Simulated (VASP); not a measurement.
# LiTi (P4/mmm) in VASP: single point with PBEsol

Aim: the single point of LiTi with PBEsol.

All numbers are computed with VASP 6.6.1; they aren't measurements. Logs are shortened: lines on timing, memory, paths and dates and some standing lists are left out, and cuts for length are marked.

## 1. The cell of the first run

It takes space group P4/mmm (No. 123, tetragonal). Conventional cell: a = 2.807 Å, b = 2.807 Å, c = 3.970 Å, α = 90.00°, β = 90.00°, γ = 90.00°. Ti (site symmetry 4/mmm) has 4 Ti at 2.81 Å and 8 Li at 2.81 Å within 3.7 Å. Within 3.7 Å of Li (site symmetry 4/mmm) lie 8 Ti at 2.81 Å and 4 Li at 2.81 Å.

## 2. Single point, PBEsol

Contents of INCAR:

```
ALGO = Normal
EDIFF = 1E-6
ENCUT = 520
GGA = PS
ISIF = 2
ISMEAR = 1
LASPH = True
LCHARG = False
LREAL = False
LWAVE = False
NBANDS = 23
NELM = 80
PREC = Accurate
SIGMA = 0.05
```

Contents of KPOINTS:

```
k-points
0
Gamma
  10 10 10
```

Contents of POSCAR:

```
LiTi
1.0
    3.9696510286      0.0000000000      0.0000000000
    0.0000000000      3.9696510286      0.0000000000
    0.0000000000      0.0000000000      3.9696510286
Ti Li
2 2
Direct
    0.0000000000      0.0000000000      0.0000000000
    0.0000000000      0.5000000000      0.5000000000
    0.5000000000      0.0000000000      0.5000000000
    0.5000000000      0.5000000000      0.0000000000
```

Potentials or basis: VASP PAW PBE potentials, release 64 (Ti_sv, Li_sv).

Started as:

```bash
cat potpaw_PBE.64/Ti_sv/POTCAR potpaw_PBE.64/Li_sv/POTCAR > POTCAR
mpirun -np 1 vasp_std > vasp.out
```

OUTCAR:

```text
EDIFF = 1E-6
   ENCUT = 520
   GGA = PS
   ISIF = 2
   ISMEAR = 1
   LASPH = True
   LREAL = False
   NELM = 80
   PREC = Accurate

 ion  position               nearest neighbor table
   1  0.000  0.000  0.000-   2 2.81   2 2.81   2 2.81   2 2.81
   2  0.000  0.500  0.500-   1 2.81   1 2.81   1 2.81   1 2.81
   3  0.500  0.000  0.500-
   4  0.500  0.500  0.000-

  LATTYP: Found a simple cubic cell.
 ALAT       =     3.9696510286

  Lattice vectors:

 A1 = (   3.9696510286,   0.0000000000,   0.0000000000)
 A2 = (   0.0000000000,   3.9696510286,   0.0000000000)
 A3 = (   0.0000000000,   0.0000000000,   3.9696510286)

Analysis of symmetry for initial positions (statically):
=====================================================================
 Subroutine PRICEL returns following result:

  LATTYP: Found a simple tetragonal cell.
 ALAT       =     2.8069671613
 C/A-ratio  =     1.4142135624

  Lattice vectors:

 A1 = (   0.0000000000,   1.9848255143,  -1.9848255143)
 A2 = (   0.0000000000,   1.9848255143,   1.9848255143)
 A3 = (   3.9696510286,   0.0000000000,   0.0000000000)

   2 primitive cells build up your supercell.

 Routine SETGRP: Setting up the symmetry group for a
 simple cubic supercell.

 Subroutine GETGRP returns: Found 16 space group operations
 (whereof 16 operations were pure point group operations)
 out of a pool of 48 trial point group operations.

The static configuration has the point symmetry D_4h.

Analysis of symmetry for dynamics (positions and initial velocities):
=====================================================================
 Subroutine PRICEL returns following result:

  LATTYP: Found a simple tetragonal cell.
 ALAT       =     2.8069671613
 C/A-ratio  =     1.4142135624

  Lattice vectors:

 A1 = (   0.0000000000,   1.9848255143,  -1.9848255143)
 A2 = (   0.0000000000,   1.9848255143,   1.9848255143)
 A3 = (   3.9696510286,   0.0000000000,   0.0000000000)

   2 primitive cells build up your supercell.

 Routine SETGRP: Setting up the symmetry group for a
 simple cubic supercell.

 Subroutine GETGRP returns: Found 16 space group operations
 (whereof 16 operations were pure point group operations)
 out of a pool of 48 trial point group operations.

The dynamic configuration has the point symmetry D_4h.

 Subroutine INISYM returns: Found 16 space group operations
 (whereof 16 operations are pure point group operations),
 and found     2 'primitive' translations

----------------------------------------------------------------------------------------

                                     Primitive cell

  volume of cell :      31.2771

  direct lattice vectors                    reciprocal lattice vectors
     0.000000000  1.984825514 -1.984825514     0.000000000  0.251911312 -0.251911312
     0.000000000  1.984825514  1.984825514     0.000000000  0.251911312  0.251911312
     3.969651029  0.000000000  0.000000000     0.251911312  0.000000000  0.000000000

  length of vectors
     2.806967161  2.806967161  3.969651029     0.356256394  0.356256394  0.251911312

  position of ions in fractional coordinates (direct lattice)
     0.000000000  0.000000000  0.000000000
     0.500000000  0.500000000  0.500000000

  ion indices of the primitive-cell ions
   primitive index   ion index
                 1           1
                 2           3

----------------------------------------------------------------------------------------

 KPOINTS: k-points

Automatic generation of k-mesh.
 Grid dimensions read from file:
 generate k-points for:   10   10   10

 Generating k-lattice:

  Cartesian coordinates                     Fractional coordinates (reciprocal lattice)
     0.025191131  0.000000000  0.000000000     0.100000000  0.000000000  0.000000000
     0.000000000  0.025191131  0.000000000     0.000000000  0.100000000  0.000000000
     0.000000000  0.000000000  0.025191131     0.000000000  0.000000000  0.100000000

  Length of vectors
     0.025191131  0.025191131  0.025191131

  Shift w.r.t. Gamma in fractional coordinates (k-lattice)
     0.000000000  0.000000000  0.000000000

 Subroutine IBZKPT returns following result:
 ===========================================

 Found    126 irreducible k-points:

 Following reciprocal coordinates:
            Coordinates               Weight
  0.000000  0.000000  0.000000      1.000000
  0.100000  0.000000  0.000000      2.000000
  0.000000  0.100000  0.000000      4.000000
  0.200000  0.000000  0.000000      2.000000
  0.000000  0.200000  0.000000      4.000000
  0.300000  0.000000  0.000000      2.000000
[... 16 lines left out ...]
  0.500000  0.100000  0.000000      4.000000
  0.000000  0.500000  0.100000      4.000000
 [... further k-points ...]
   k-points           NKPTS =    126   k-points in BZ     NKDIM =    126   number of bands    NBANDS=     23
   number of dos      NEDOS =    301   number of ions     NIONS =      4
   total plane-waves  NPLWV =  27000
   dimension x,y,z NGX =    30 NGY =   30 NGZ =   30
   dimension x,y,z NGXF=    60 NGYF=   60 NGZF=   60
   ions per type =               2   2
   NGX,Y,Z   is equivalent  to a cutoff of  12.56, 12.56, 12.56 a.u.
   NGXF,Y,Z  is equivalent  to a cutoff of  25.13, 25.13, 25.13 a.u.
 SYSTEM =  unknown system
   PREC   = accura    normal or accurate (medium, high low for compatibility)
   ISTART =      0    job   : 0-new  1-cont  2-samecut
   ICHARG =      2    charge: 1-file 2-atom 10-const
   ISPIN  =      1    spin polarized calculation?
   LNONCOLLINEAR =      F non collinear calculations
   LSORBIT =      F    spin-orbit coupling
   LASPH  =      T    aspherical Exc in radial PAW
   ENCUT  =  520.0 eV  38.22 Ry    6.18 a.u.   7.38  7.38  7.38*2*pi/ulx,y,z
   NELM   =     80;   NELMIN=  2; NELMDL= -5     # of ELM steps
   EDIFF  = 0.1E-05   stopping-criterion for ELM
   LREAL  =      F    real-space projection
   EDIFFG = 0.1E-04   stopping-criterion for IOM
   NSW    =      0    number of steps for IOM
   IBRION =     -1    ionic relax: 0-MD 1-quasi-New 2-CG
   NFREE  =      0    steps in history (QN), initial steepest desc. (CG)
   ISIF   =      2    stress and relaxation
   ISYM   =      2    0-nonsym 1-usesym 2-fastsym
   POTIM  = 0.5000    time-step for ionic-motion
   TEBEG  =    0.0;   TEEND  =   0.0 temperature during run
   PSTRESS=    0.0 pullay stress
   NELECT =      30.0000    total number of electrons
   NUPDOWN=      -1.0000    fix difference up-down
   EMIN   =  10.00;   EMAX   =-10.00  energy-range for DOS
   EFERMI =   0.00;   METHOD = LEGACY
   ISMEAR =     1;   SIGMA  =   0.05  broadening in eV -4-tet -1-fermi 0-gaus
   EFERMI_NEDOS =   21; number of points for ismear=-14 and -15
   IALGO  =     38    algorithm
   IMIX   =      4    mixing-type and parameters
     AMIX     =   0.40;   BMIX     =  1.00
     AMIX_MAG =   1.60;   BMIX_MAG =  1.00
  volume/ion in A,a.u.               =      15.64       105.53
  Fermi-wavevector in a.u.,A,eV,Ry     =   1.281434  2.421559 22.341762  1.642073
  Thomas-Fermi vector in A             =   2.413804
   LORBIT       =      0    0 simple, 1 ext, 2 COOP (PROOUT), +10 PAW based schemes
   GGA     = PS    functional components
   LHFCALC =     F    Hartree Fock is set to
   AEXX    =    0.0000 exact exchange contribution
   IVDW    =     0    specifies the selected vdW correction
   LEPSILON=     F    determine dielectric tensor
   LRPA    =     F    only Hartree local field effects (RPA)
 non-spin polarized calculation
 Methfessel and Paxton  Order N= 1 SIGMA  =   0.05
  energy-cutoff  :      520.00
  volume of cell :       62.55
 maximum number of plane-waves:      1743
 NGX is ok and might be reduce to    30
   NGX = 15   NGY = 15   NGZ = 15

 number of electron      29.9999973 magnetization

 Free energy of the ion-electron system (eV)
  ---------------------------------------------------
  ext. energy  EPLUGINS =         0.00000000
  ---------------------------------------------------
  free energy    TOTEN  =       -18.54497392 eV

  energy without entropy =      -18.54507699  energy(sigma->0) =      -18.54500828

 E-fermi :   5.0917     XC(G=0): -10.0858

 val. band max:        5.0909125669   @ k =   0.0000   0.5000   0.3000
 cond. band min:       5.1014253227   @ k =   0.1000   0.5000   0.3000
 fundamental gap:      0.0105127558
 Fermi energy:         5.0917043563

 k-point     1 :       0.0000    0.0000    0.0000
  band No.  band energies     occupation
      1     -51.4114      2.00000
      2     -51.2887      2.00000
      3     -39.0760      2.00000
      4     -39.0392      2.00000
      5     -27.8980      2.00000
      6     -27.8980      2.00000
[... 15 lines left out ...]
     22       7.5434      0.00000
     23       8.3436      0.00000

 k-point     2 :       0.1000    0.0000    0.0000
  band No.  band energies     occupation
      1     -51.4113      2.00000
      2     -51.2886      2.00000
      3     -39.0761      2.00000
      4     -39.0390      2.00000
      5     -27.8978      2.00000
      6     -27.8978      2.00000
[... 15 lines left out ...]
     22       7.8673      0.00000
     23       8.3442      0.00000

 k-point     3 :       0.0000    0.1000    0.0000
  band No.  band energies     occupation
      1     -51.4083      2.00000
      2     -51.2916      2.00000
      3     -39.0750      2.00000
      4     -39.0400      2.00000
      5     -27.8889      2.00000
      6     -27.8877      2.00000
[... 15 lines left out ...]
     22       8.2552      0.00000
     23       8.2651      0.00000
[... 495 lines left out ...]
 k-point    23 :       0.5000    0.1000    0.0000
  band No.  band energies     occupation
      1     -51.4075      2.00000
      2     -51.2911      2.00000
      3     -39.0760      2.00000
      4     -39.0393      2.00000
      5     -27.8873      2.00000
      6     -27.8860      2.00000
[... 15 lines left out ...]
     22       8.8343      0.00000
     23      10.5813      0.00000

 k-point    24 :       0.0000    0.5000    0.1000
  band No.  band energies     occupation
      1     -51.3496      2.00000
      2     -51.3496      2.00000
      3     -39.0574      2.00000
      4     -39.0574      2.00000
      5     -27.7765      2.00000
      6     -27.7765      2.00000
[... 15 lines left out ...]
     22       6.9069      0.00000
     23      11.1009      0.00000

 [... further k-points ...]
[... 5 lines left out ...]
  --------------------------------------------------------------------------------------
  -------------------------------------------------------------------------------------
  Total        1.6511380     -0.9000377     -0.9000377      0.0000000     -0.0000000     -0.0000000
  in kB       42.2899310    -23.0523008    -23.0523008      0.0000000     -0.0000000     -0.0000000
  external PRESSURE =      -1.2715568 kB  Pullay stress =       0.0000000 kB

 VOLUME and BASIS-vectors are now :
 -----------------------------------------------------------------------------
  energy-cutoff  :      520.00
  volume of cell :       62.55
      direct lattice vectors                 reciprocal lattice vectors
     3.969651029  0.000000000  0.000000000     0.251911312  0.000000000  0.000000000
     0.000000000  3.969651029  0.000000000     0.000000000  0.251911312  0.000000000
     0.000000000  0.000000000  3.969651029     0.000000000  0.000000000  0.251911312

 POSITION                                       TOTAL-FORCE (eV/Angst)
 -----------------------------------------------------------------------------------
      0.00000      0.00000      0.00000         0.000000      0.000000      0.000000
      0.00000      1.98483      1.98483         0.000000      0.000000      0.000000
      1.98483      0.00000      1.98483         0.000000      0.000000     -0.000000
      1.98483      1.98483      0.00000         0.000000      0.000000      0.000000
 -----------------------------------------------------------------------------------
    total drift:                                0.000000      0.000000      0.000000

  FREE ENERGIE OF THE ION-ELECTRON SYSTEM (eV)
  ---------------------------------------------------
  free  energy   TOTEN  =       -18.5449739199 eV

  energy  without entropy=      -18.5450769902  energy(sigma->0) =      -18.54500828
```

Wall time 2.2 min (1 thread of Intel Xeon 6975P-C, shared host); peak memory 0.28 GiB.

Results:

```yaml
Free_energy: -18.5450 eV
Band_gap_on_the_k_mesh: zero (bands 15 and 16 overlap by 1.31 eV)
```

Caveat: the cutoff is under 1.25 times the usual one of these potentials, so pressure, stress and relaxed cells hold a basis-set (Pulay) error; the PAW data sets were made with another functional, which shifts forces and pressure a little.
